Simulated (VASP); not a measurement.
Energy against volume of Yb (fcc). All values below come from RPBE GGA, VASP's PBE PAW potentials (set 64) (plane waves; VASP 6.6.1). Settings: 520 eV cut-off, 11×11×11 Γ-centred mesh, first-order Methfessel-Paxton smearing of 0.10 eV, potentials Yb_2.

The 4f electrons are frozen in the core of the lanthanide potential, so the 4f levels are missing. In fcc Yb, a divalent metal, the 4f shell is full and carries no moment.

```
V (Å³/atom)  E (eV/atom)
-----------  -----------
42.135          -1.22544
43.439          -1.22668
44.742          -1.22480
46.045          -1.22014
```

Task: Fit these four points and predict the energy of the run at 40.832 Å³/atom.

Result: A cubic in V^(−2/3), the third-order Birch-Murnaghan form, passes through the four points with V0 = 43.28 Å³/atom and B0 = 13 GPa, and gives -1.2207 eV/atom there. The run gave -1.2208 eV/atom, -0.1 meV/atom from the fit; all five points give B0 = 13 GPa.

The compound is Yb in the fcc structure.
